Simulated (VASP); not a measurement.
Calculation: PBE GGA with D3 dispersion (Becke-Johnson damping), VASP's PBE PAW potentials (set 64) (plane waves; VASP 6.6.1).

A VASP calculation is set up with these files.

POSCAR:
```
Ag atom
12.0
  1.0000000000   0.0000000000   0.0000000000
  0.0000000000   1.0416666667   0.0000000000
  0.0000000000   0.0000000000   1.0833333333
Ag
1
direct
  0.0000000000   0.0000000000   0.0000000000
```

### KPOINTS
```
Automatic mesh
0
Gamma
1 1 1
0 0 0
```

### INCAR
```
# general
SYSTEM   =  Ag atom
PREC     =  Normal
ENCUT    =  520
LREAL    =  .False.
LASPH    =  .True.
ISYM     =  0

# electronic loop
EDIFF    =  1E-6
NELM     =  200
ALGO     =  All
LMAXMIX  =  4

# smearing
ISMEAR   =  0
SIGMA    =  0.01

# functional
GGA      =  PE
IVDW     =  12

# spin
ISPIN    =  2
MAGMOM   =  1
NUPDOWN  =  1

# output
LWAVE    =  .False.
LCHARG   =  .False.
LORBIT   =  10
```

POTCAR, in this order: Ag (PBE.64 set). Program: vasp_gam. Read from the step before: WAVECAR.

Output

### OSZICAR
```
       N       E                     dE             d eps       ncg     rms           ort
SDA:   1    -0.199076547088E+00   -0.19908E+00    0.00000E+00    10   0.904E-08   0.000E+00
SDA:   2    -0.199076553319E+00   -0.62316E-08   -0.62906E-08    10   0.427E-08  -0.448E-08
   1 F= -.19938648E+00 E0= -.19938648E+00  d E =-.770799E-14  mag=     1.0000
```

File OUTCAR:
```
------------------------ aborting loop because EDIFF is reached ----------------------------------------
 Edisp (eV)   -0.00031
  FORCE on cell =-STRESS in cart. coord.  units (eV):
  Direction    XX          YY          ZZ          XY          YZ          ZX
  --------------------------------------------------------------------------------------
  Total      -0.01271    -0.00861    -0.01047    -0.00000    -0.00000     0.00000
  in kB      -0.01044    -0.00707    -0.00860    -0.00000    -0.00000     0.00000
  external pressure =       -0.01 kB  Pullay stress =        0.00 kB
  volume of cell :     1950.00
      direct lattice vectors                 reciprocal lattice vectors
    12.000000000  0.000000000  0.000000000     0.083333333  0.000000000  0.000000000
     0.000000000 12.500000000  0.000000000     0.000000000  0.080000000  0.000000000
     0.000000000  0.000000000 13.000000000     0.000000000  0.000000000  0.076923077
 POSITION                                       TOTAL-FORCE (eV/Angst)
 -----------------------------------------------------------------------------------
      0.00000      0.00000      0.00000         0.000000      0.000000      0.000000
 -----------------------------------------------------------------------------------
    total drift:                                0.000000      0.000000      0.000000
  FREE ENERGIE OF THE ION-ELECTRON SYSTEM (eV)
  ---------------------------------------------------
  free  energy   TOTEN  =        -0.1993864761 eV

  energy  without entropy=       -0.1993864761  energy(sigma->0) =       -0.19938648

 total charge

# of ion       s       p       d       tot
------------------------------------------
    1        0.367   0.000   9.339   9.706

 magnetization (x)

# of ion       s       p       d       tot
------------------------------------------
    1        0.367   0.000  -0.023   0.344
```
(Selected blocks of OUTCAR.)

The atom is in its ground configuration, with a full 4d shell and one unpaired 5s electron.

The cell is a free atom in a box.
